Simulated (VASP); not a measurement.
# MnO2 (Pyrolusite): structure and properties in VASP, part 4 of 16

Wanted: the relaxed cell of MnO2 (Pyrolusite) and its properties. The start is a cell from a database of measured crystal structures.

VASP 6.6.1, plane waves and PAW; the level of theory is named at each step.

So far, gap on the k-mesh (eV): step 2 (magnetic order: ferromagnetic) 0.127; step 3 (magnetic order: antiferromagnetic within the cell) 0.376.

**4. Magnetic order: antiferromagnetic, q = (0, 0, 1/2)**

Level of this step: r2SCAN with rVV10, spin-polarised from an antiferromagnetic start; plane waves and PAW (Mn_pv, O) (VASP).

System of this step: MnO2 (Pyrolusite). It takes space group P4_2/mnm (No. 136, tetragonal). The conventional cell has a = 4.398 Å, b = 4.398 Å, c = 2.873 Å, α = 90.00°, β = 90.00°, γ = 90.00°. Nearest to Mn lie 6 O at 1.88 to 1.90 Å. Nearest to O lie 3 Mn at 1.88 to 1.90 Å. Farther neighbours and most contacts between anions are not listed.

Next, a pattern with opposite moments, which needs a doubled cell; q is given in the reciprocal vectors of the primitive cell.

The input, INCAR:

```
SYSTEM = MnO2
PREC = Accurate
ENCUT = 520
EDIFF = 1E-06
NELM = 100
ISMEAR = 0
SIGMA = 0.05
LREAL = .FALSE.
ALGO = Normal
METAGGA = R2SCAN
LUSE_VDW = .TRUE.
IVDW_NL = 2
BPARAM = 11.95
CPARAM = 0.0093
LASPH = .TRUE.
NBANDS = 68
ISPIN = 2
MAGMOM = 4 -4 4 -4 0 0 0 0 0 0 0 0
LMAXMIX = 4
LORBIT = 11
LWAVE = .FALSE.
LCHARG = .FALSE.
KPAR = 8
ISIF = 2
```

The input, POSCAR:

```
MnO2
1.0
    4.3983000000      0.0000000000      0.0000000000
    0.0000000000      4.3983000000      0.0000000000
    0.0000000000      0.0000000000      5.7460000000
Mn O
4 8
Direct
    0.0000000000      0.0000000000      0.0000000000
    0.0000000000      0.0000000000      0.5000000000
    0.5000000000      0.5000000000      0.2500000000
    0.5000000000      0.5000000000      0.7500000000
    0.3051500000      0.3051500000      0.0000000000
    0.3051500000      0.3051500000      0.5000000000
    0.1948500000      0.8051500000      0.2500000000
    0.1948500000      0.8051500000      0.7500000000
    0.6948500000      0.6948500000      0.0000000000
    0.6948500000      0.6948500000      0.5000000000
    0.8051500000      0.1948500000      0.2500000000
    0.8051500000      0.1948500000      0.7500000000
```

The input, KPOINTS:

```
Automatic mesh
0
Gamma
5 5 4
0 0 0
```

PAW data sets: Mn_pv and O (PBE family, release 64).

The run is started by

```
mpirun -np 8 vasp_std
```

Log:

```text
[banner, memory and clock lines left out]
running    8 mpi-ranks, on    1 nodes
 distrk:  each k-point on    1 cores,    8 groups
 distr:  one band on    1 cores,    1 groups

 POSCAR found type information on POSCAR MnO
 POSCAR found :  2 types and      12 ions
 [... a notice as in an earlier step ...]

 [... a notice as in an earlier step ...]

 [... a notice as in an earlier step ...]

 LDA part: xc-table for (None), standard interpolation
 POSCAR, INCAR and KPOINTS ok, starting setup
 FFT: planning ... GRIDC
 FFT: planning ... GRID_SOFT
 FFT: planning ... GRID
 WAVECAR not read
 entering main loop
       N       E                     dE             d eps       ncg     rms          rms(c)
Total rVV10 correction in eV:      2.4339651   101.4595388
Total rVV10 correction in eV:      2.4339651   101.4595388
Total rVV10 correction in eV:      2.4339651   101.4595388
Total rVV10 correction in eV:      2.4339651   101.4595388
Total rVV10 correction in eV:      2.4339651   101.4595388
Total rVV10 correction in eV:      2.4339651   101.4595388
Total rVV10 correction in eV:      2.4339651   101.4595388
Total rVV10 correction in eV:      2.4339651   101.4595388
DAV:   1     0.142756670617E+04    0.14276E+04   -0.54032E+04  4968   0.183E+03
DAV:   2     0.574078274610E+01   -0.14218E+04   -0.12935E+04  5124   0.560E+02
DAV:   3    -0.179219364640E+03   -0.18496E+03   -0.17667E+03  5240   0.211E+02
DAV:   4    -0.186646476371E+03   -0.74271E+01   -0.73760E+01  5328   0.416E+01
DAV:   5    -0.186740565010E+03   -0.94089E-01   -0.93981E-01  5376   0.516E+00    0.658E+01
Total rVV10 correction in eV:      2.5017063   101.4595304
Total rVV10 correction in eV:      2.5017063   101.4595304
Total rVV10 correction in eV:      2.5017063   101.4595304
Total rVV10 correction in eV:      2.5017063   101.4595304
Total rVV10 correction in eV:      2.5017063   101.4595304
Total rVV10 correction in eV:      2.5017063   101.4595304
Total rVV10 correction in eV:      2.5017063   101.4595304
Total rVV10 correction in eV:      2.5017063   101.4595304
DAV:   6    -0.135758584600E+03    0.50982E+02   -0.14747E+02  5788   0.108E+02    0.583E+01
Total rVV10 correction in eV:      2.5185788   101.4595334
Total rVV10 correction in eV:      2.5185788   101.4595334
Total rVV10 correction in eV:      2.5185788   101.4595334
Total rVV10 correction in eV:      2.5185788   101.4595334
Total rVV10 correction in eV:      2.5185788   101.4595334
Total rVV10 correction in eV:      2.5185788   101.4595334
Total rVV10 correction in eV:      2.5185788   101.4595334
Total rVV10 correction in eV:      2.5185788   101.4595334
DAV:   7    -0.131740810537E+03    0.40178E+01   -0.92134E+01  4984   0.958E+01    0.283E+01
Total rVV10 correction in eV:      2.5356214   101.4595312
Total rVV10 correction in eV:      2.5356214   101.4595312
Total rVV10 correction in eV:      2.5356214   101.4595312
Total rVV10 correction in eV:      2.5356214   101.4595312
Total rVV10 correction in eV:      2.5356214   101.4595312
Total rVV10 correction in eV:      2.5356214   101.4595312
Total rVV10 correction in eV:      2.5356214   101.4595312
Total rVV10 correction in eV:      2.5356214   101.4595312
DAV:   8    -0.128637187676E+03    0.31036E+01   -0.93604E+00  5324   0.236E+01    0.123E+01
Total rVV10 correction in eV:      2.5647974   101.4595313
Total rVV10 correction in eV:      2.5647974   101.4595313
Total rVV10 correction in eV:      2.5647974   101.4595313
Total rVV10 correction in eV:      2.5647974   101.4595313
Total rVV10 correction in eV:      2.5647974   101.4595313
Total rVV10 correction in eV:      2.5647974   101.4595313
Total rVV10 correction in eV:      2.5647974   101.4595313
Total rVV10 correction in eV:      2.5647974   101.4595313
DAV:   9    -0.128347607026E+03    0.28958E+00   -0.25251E+00  6288   0.162E+01    0.597E+00
Total rVV10 correction in eV:      2.5708182   101.4595317
Total rVV10 correction in eV:      2.5708182   101.4595317
Total rVV10 correction in eV:      2.5708182   101.4595317
Total rVV10 correction in eV:      2.5708182   101.4595317
Total rVV10 correction in eV:      2.5708182   101.4595317
Total rVV10 correction in eV:      2.5708182   101.4595317
Total rVV10 correction in eV:      2.5708182   101.4595317
Total rVV10 correction in eV:      2.5708182   101.4595317
DAV:  10    -0.128447084551E+03   -0.99478E-01   -0.80709E-01  5176   0.500E+00    0.305E+00
Total rVV10 correction in eV:      2.5698370   101.4595317
Total rVV10 correction in eV:      2.5698370   101.4595317
Total rVV10 correction in eV:      2.5698370   101.4595317
Total rVV10 correction in eV:      2.5698370   101.4595317
Total rVV10 correction in eV:      2.5698370   101.4595317
Total rVV10 correction in eV:      2.5698370   101.4595317
Total rVV10 correction in eV:      2.5698370   101.4595317
Total rVV10 correction in eV:      2.5698370   101.4595317
DAV:  11    -0.128417952345E+03    0.29132E-01   -0.72558E-02  5584   0.172E+00    0.133E+00
Total rVV10 correction in eV:      2.5699282   101.4595316
Total rVV10 correction in eV:      2.5699282   101.4595316
Total rVV10 correction in eV:      2.5699282   101.4595316
Total rVV10 correction in eV:      2.5699282   101.4595316
Total rVV10 correction in eV:      2.5699282   101.4595316
Total rVV10 correction in eV:      2.5699282   101.4595316
Total rVV10 correction in eV:      2.5699282   101.4595316
Total rVV10 correction in eV:      2.5699282   101.4595316
DAV:  12    -0.128418965588E+03   -0.10132E-02   -0.14074E-02  5152   0.549E-01    0.568E-01
Total rVV10 correction in eV:      2.5698522   101.4595316
Total rVV10 correction in eV:      2.5698522   101.4595316
Total rVV10 correction in eV:      2.5698522   101.4595316
Total rVV10 correction in eV:      2.5698522   101.4595316
Total rVV10 correction in eV:      2.5698522   101.4595316
Total rVV10 correction in eV:      2.5698522   101.4595316
Total rVV10 correction in eV:      2.5698522   101.4595316
Total rVV10 correction in eV:      2.5698522   101.4595316
DAV:  13    -0.128417065368E+03    0.19002E-02   -0.25107E-03  5648   0.770E-01    0.174E-01
Total rVV10 correction in eV:      2.5705034   101.4595316
Total rVV10 correction in eV:      2.5705034   101.4595316
Total rVV10 correction in eV:      2.5705034   101.4595316
Total rVV10 correction in eV:      2.5705034   101.4595316
Total rVV10 correction in eV:      2.5705034   101.4595316
Total rVV10 correction in eV:      2.5705034   101.4595316
Total rVV10 correction in eV:      2.5705034   101.4595316
Total rVV10 correction in eV:      2.5705034   101.4595316
DAV:  14    -0.128417138459E+03   -0.73091E-04   -0.65478E-04  5160   0.154E-01    0.111E-01
Total rVV10 correction in eV:      2.5706325   101.4595316
Total rVV10 correction in eV:      2.5706325   101.4595316
Total rVV10 correction in eV:      2.5706325   101.4595316
Total rVV10 correction in eV:      2.5706325   101.4595316
Total rVV10 correction in eV:      2.5706325   101.4595316
Total rVV10 correction in eV:      2.5706325   101.4595316
Total rVV10 correction in eV:      2.5706325   101.4595316
Total rVV10 correction in eV:      2.5706325   101.4595316
DAV:  15    -0.128417178127E+03   -0.39668E-04   -0.15495E-04  5144   0.124E-01    0.339E-02
Total rVV10 correction in eV:      2.5705095   101.4595316
Total rVV10 correction in eV:      2.5705095   101.4595316
Total rVV10 correction in eV:      2.5705095   101.4595316
Total rVV10 correction in eV:      2.5705095   101.4595316
Total rVV10 correction in eV:      2.5705095   101.4595316
Total rVV10 correction in eV:      2.5705095   101.4595316
Total rVV10 correction in eV:      2.5705095   101.4595316
Total rVV10 correction in eV:      2.5705095   101.4595316
DAV:  16    -0.128417212178E+03   -0.34051E-04   -0.33866E-05  5240   0.395E-02    0.213E-02
Total rVV10 correction in eV:      2.5704772   101.4595316
Total rVV10 correction in eV:      2.5704772   101.4595316
Total rVV10 correction in eV:      2.5704772   101.4595316
Total rVV10 correction in eV:      2.5704772   101.4595316
Total rVV10 correction in eV:      2.5704772   101.4595316
Total rVV10 correction in eV:      2.5704772   101.4595316
Total rVV10 correction in eV:      2.5704772   101.4595316
Total rVV10 correction in eV:      2.5704772   101.4595316
DAV:  17    -0.128417184223E+03    0.27955E-04   -0.13143E-05  4852   0.330E-02    0.812E-03
Total rVV10 correction in eV:      2.5704735   101.4595316
Total rVV10 correction in eV:      2.5704735   101.4595316
Total rVV10 correction in eV:      2.5704735   101.4595316
Total rVV10 correction in eV:      2.5704735   101.4595316
Total rVV10 correction in eV:      2.5704735   101.4595316
Total rVV10 correction in eV:      2.5704735   101.4595316
Total rVV10 correction in eV:      2.5704735   101.4595316
Total rVV10 correction in eV:      2.5704735   101.4595316
DAV:  18    -0.128417182981E+03    0.12422E-05   -0.78225E-07  2808   0.927E-03    0.256E-03
Total rVV10 correction in eV:      2.5704624   101.4595316
Total rVV10 correction in eV:      2.5704624   101.4595316
Total rVV10 correction in eV:      2.5704624   101.4595316
Total rVV10 correction in eV:      2.5704624   101.4595316
Total rVV10 correction in eV:      2.5704624   101.4595316
Total rVV10 correction in eV:      2.5704624   101.4595316
Total rVV10 correction in eV:      2.5704624   101.4595316
Total rVV10 correction in eV:      2.5704624   101.4595316
DAV:  19    -0.128417181596E+03    0.13853E-05   -0.32766E-07  2696   0.315E-03    0.187E-03
Total rVV10 correction in eV:      2.5704579   101.4595316
Total rVV10 correction in eV:      2.5704579   101.4595316
Total rVV10 correction in eV:      2.5704579   101.4595316
Total rVV10 correction in eV:      2.5704579   101.4595316
Total rVV10 correction in eV:      2.5704579   101.4595316
Total rVV10 correction in eV:      2.5704579   101.4595316
Total rVV10 correction in eV:      2.5704579   101.4595316
Total rVV10 correction in eV:      2.5704579   101.4595316
DAV:  20    -0.128417183976E+03   -0.23801E-05   -0.94329E-08  2688   0.234E-03    0.737E-04
Total rVV10 correction in eV:      2.5704550   101.4595316
Total rVV10 correction in eV:      2.5704550   101.4595316
Total rVV10 correction in eV:      2.5704550   101.4595316
Total rVV10 correction in eV:      2.5704550   101.4595316
Total rVV10 correction in eV:      2.5704550   101.4595316
Total rVV10 correction in eV:      2.5704550   101.4595316
Total rVV10 correction in eV:      2.5704550   101.4595316
Total rVV10 correction in eV:      2.5704550   101.4595316
DAV:  21    -0.128417184245E+03   -0.26917E-06   -0.94238E-09  2688   0.703E-04
Total rVV10 correction in eV:      2.5704515   101.4595316
Total rVV10 correction in eV:      2.5704515   101.4595316
Total rVV10 correction in eV:      2.5704515   101.4595316
Total rVV10 correction in eV:      2.5704515   101.4595316
Total rVV10 correction in eV:      2.5704515   101.4595316
Total rVV10 correction in eV:      2.5704515   101.4595316
Total rVV10 correction in eV:      2.5704515   101.4595316
Total rVV10 correction in eV:      2.5704515   101.4595316
Total rVV10 correction in eV:      2.5704531   101.4595316
Total rVV10 correction in eV:      2.5704531   101.4595316
Total rVV10 correction in eV:      2.5704531   101.4595316
Total rVV10 correction in eV:      2.5704531   101.4595316
Total rVV10 correction in eV:      2.5704531   101.4595316
Total rVV10 correction in eV:      2.5704531   101.4595316
Total rVV10 correction in eV:      2.5704531   101.4595316
Total rVV10 correction in eV:      2.5704531   101.4595316
   1 F= -.12841718E+03 E0= -.12841718E+03  d E =-.182969E-27  mag=    -0.0000
```

Run time: 3.4 min. Hardware: 8 MPI ranks of Intel Xeon Platinum 8488C (Sapphire Rapids), shared host; peak memory 5.2 GiB; 27 min of CPU time.

OUTCAR, selected parts (step 4):

```text
  LATTYP: Found a simple tetragonal cell.
 ALAT       =     4.3983000000
 C/A-ratio  =     1.3064138417

 Found     18 irreducible k-points:

   k-points           NKPTS =     18   k-points in BZ     NKDIM =     18   number of bands    NBANDS=     68

   dimension x,y,z NGX =    36 NGY =   36 NGZ =   48
   dimension x,y,z NGXF=    72 NGYF=   72 NGZF=   96

   ENCUT  =  520.0 eV  38.22 Ry    6.18 a.u.   8.18  8.18 10.68*2*pi/ulx,y,z

   NELECT =     100.0000    total number of electrons

 E-fermi :   4.9601

 spin component 1
 k-point     1 :       0.0000    0.0000    0.0000
  band No.  band energies     occupation
    ...
     46       3.4526      1.00000
     47       3.9277      1.00000
     48       3.9555      1.00000
     49       3.9555      1.00000
     50       4.5870      1.00000
     51       5.6253      0.00000
     52       5.8605      0.00000
     53       6.5262      0.00000
     54       6.7365      0.00000
     55       6.9396      0.00000
    ...

 k-point     2 :       0.2000    0.0000    0.0000
  band No.  band energies     occupation
    ...
     46       3.6020      1.00000
     47       3.6830      1.00000
     48       3.6999      1.00000
     49       4.0094      1.00000
     50       4.4131      1.00000
     51       5.9242      0.00000
     52       5.9927      0.00000
     53       6.6198      0.00000
     54       6.6947      0.00000
     55       6.9026      0.00000
    ...

 k-point     3 :       0.4000    0.0000    0.0000
  band No.  band energies     occupation
    ...
     46       3.3494      1.00000
     47       3.4575      1.00000
     48       3.7326      1.00000
     49       4.1090      1.00000
     50       4.1427      1.00000
     51       5.9313      0.00000
     52       5.9492      0.00000
     53       6.6126      0.00000
     54       6.7475      0.00000
     55       6.7713      0.00000
    ...

 k-point     4 :       0.2000    0.2000    0.0000
  band No.  band energies     occupation
    ...
     46       3.3386      1.00000
     47       3.8454      1.00000
     48       3.9315      1.00000
     49       4.0715      1.00000
     50       4.3127      1.00000
     51       5.8348      0.00000
     52       5.9347      0.00000
     53       6.5789      0.00000
     54       6.7372      0.00000
     55       7.0586      0.00000
    ...

  Total       -2.1825605     -2.1825605     -2.7446661     -0.0000000      0.0000000      0.0000000
  in kB      -31.4587566    -31.4587566    -39.5607745     -0.0000000      0.0000000      0.0000000
  external PRESSURE =     -34.1594292 kB  Pullay stress =       0.0000000 kB

  energy-cutoff  :      520.00
  volume of cell :      111.16
      direct lattice vectors                 reciprocal lattice vectors
     4.398300000  0.000000000  0.000000000     0.227360571  0.000000000  0.000000000
     0.000000000  4.398300000  0.000000000     0.000000000  0.227360571  0.000000000
     0.000000000  0.000000000  5.746000000     0.000000000  0.000000000  0.174034111

 POSITION                                       TOTAL-FORCE (eV/Angst)
 -----------------------------------------------------------------------------------
      0.00000      0.00000      0.00000         0.000000     -0.000000     -0.077818
      0.00000      0.00000      2.87300        -0.000000     -0.000000     -0.077818
      2.19915      2.19915      1.43650         0.000000     -0.000000      0.077818
      2.19915      2.19915      4.30950         0.000000     -0.000000      0.077818
      1.34214      1.34214      0.00000         0.032781      0.032781     -0.058098
      1.34214      1.34214      2.87300         0.032781      0.032781     -0.058098
      0.85701      3.54129      1.43650        -0.032781      0.032781      0.058098
      0.85701      3.54129      4.30950        -0.032781      0.032781      0.058098
      3.05616      3.05616      0.00000        -0.032781     -0.032781     -0.058098
      3.05616      3.05616      2.87300        -0.032781     -0.032781     -0.058098
      3.54129      0.85701      1.43650         0.032781     -0.032781      0.058098
      3.54129      0.85701      4.30950         0.032781     -0.032781      0.058098
 -----------------------------------------------------------------------------------
    total drift:                                0.000000      0.000000      0.000000

  FREE ENERGIE OF THE ION-ELECTRON SYSTEM (eV)
  ---------------------------------------------------
  free  energy   TOTEN  =      -128.4171842452 eV

  energy  without entropy=     -128.4171842452  energy(sigma->0) =     -128.41718425

 total charge
# of ion       s       p       d       tot
------------------------------------------
    1        0.381   6.467   4.832  11.680
    2        0.381   6.467   4.832  11.680
    3        0.381   6.467   4.832  11.680
    4        0.381   6.467   4.832  11.680
    5        1.573   3.493   0.000   5.065
    6        1.573   3.493   0.000   5.065
    7        1.573   3.493   0.000   5.065
    8        1.573   3.493   0.000   5.065
    9        1.573   3.493   0.000   5.065
   10        1.573   3.493   0.000   5.065
   11        1.573   3.493   0.000   5.065
   12        1.573   3.493   0.000   5.065
--------------------------------------------------
tot         14.106  53.808  19.329  87.243

 magnetization (x)
# of ion       s       p       d       tot
------------------------------------------
    1        0.006   0.020   2.676   2.703
    2       -0.006  -0.020  -2.676  -2.703
    3        0.006   0.020   2.676   2.703
    4       -0.006  -0.020  -2.676  -2.703
    5       -0.001  -0.002   0.000  -0.003
    6        0.001   0.002   0.000   0.003
    7       -0.001  -0.002   0.000  -0.003
    8        0.001   0.002   0.000   0.003
    9       -0.001  -0.002   0.000  -0.003
   10        0.001   0.002   0.000   0.003
   11       -0.001  -0.002   0.000  -0.003
   12        0.001   0.002   0.000   0.003
--------------------------------------------------
tot          0.000   0.000   0.000   0.000

[... 2 parts as in an earlier step ...]

[... 6 further parts left out ...]
```

At this level the cell is under a tension of 3.4 GPa, so at these settings it is away from equilibrium.

Numbers from this step:

```
SCF cycles                     : 21
electrons                      : 100
bands                          : 68
irreducible k-points           : 18
symmetry operations            : 8
free energy (TOTEN)            : -128.4172 eV
Fermi energy                   : 4.960 eV
pressure                       : -3.416 GPa
valence top at k               : 0, 0, 0
least direct gap at k          : 0, 0, 0
gap on the k-mesh              : 1.038 eV
least direct gap on the k-mesh : 1.038 eV
```

Spin moment in the PAW sphere by atom:

```
atom  spin moment in the PAW sphere (μB)
 Mn1                                2.70
 Mn2                               -2.70
 Mn3                                2.70
 Mn4                               -2.70
  O5                                0.00
  O6                                0.00
  O7                                0.00
  O8                                0.00
  O9                                0.00
 O10                                0.00
 O11                                0.00
 O12                                0.00
```

Force by atom:

```csv
atom,x (eV/Å),y (eV/Å),z (eV/Å),size
Mn1,0.0000,0.0000,-0.0778,0.0778
Mn2,0.0000,0.0000,-0.0778,0.0778
Mn3,0.0000,0.0000,0.0778,0.0778
Mn4,0.0000,0.0000,0.0778,0.0778
O5,0.0328,0.0328,-0.0581,0.0743
O6,0.0328,0.0328,-0.0581,0.0743
O7,-0.0328,0.0328,0.0581,0.0743
O8,-0.0328,0.0328,0.0581,0.0743
O9,-0.0328,-0.0328,-0.0581,0.0743
O10,-0.0328,-0.0328,-0.0581,0.0743
O11,0.0328,-0.0328,0.0581,0.0743
O12,0.0328,-0.0328,0.0581,0.0743
```

The energy lies -15.5 meV an atom from the first pattern. The run ends antiferromagnetic with a largest moment of 2.70 μB, and the mesh shows a gap of 1.04 eV.

(Part 4 of 16 ends here.)

[Lines on the potential files, build, host, timing and source positions are cut from VASP's logs without a mark.]

[Logs are printed without paths, hosts, clocks, repeated set-up lines and the standing remarks that a program may print on its own settings, such as how far it seeks lower states.]

[Hosts, paths, dates, database ids (printed as entryN), source tags and the programs' standing remarks are cut or masked in the printed files.]

[A measured line is paired with the nearest computed mode of its activity, which favours agreement.]

[In band tables of VASP the shares of atoms and orbitals are scaled to a sum of 1 inside the atoms' spheres.]
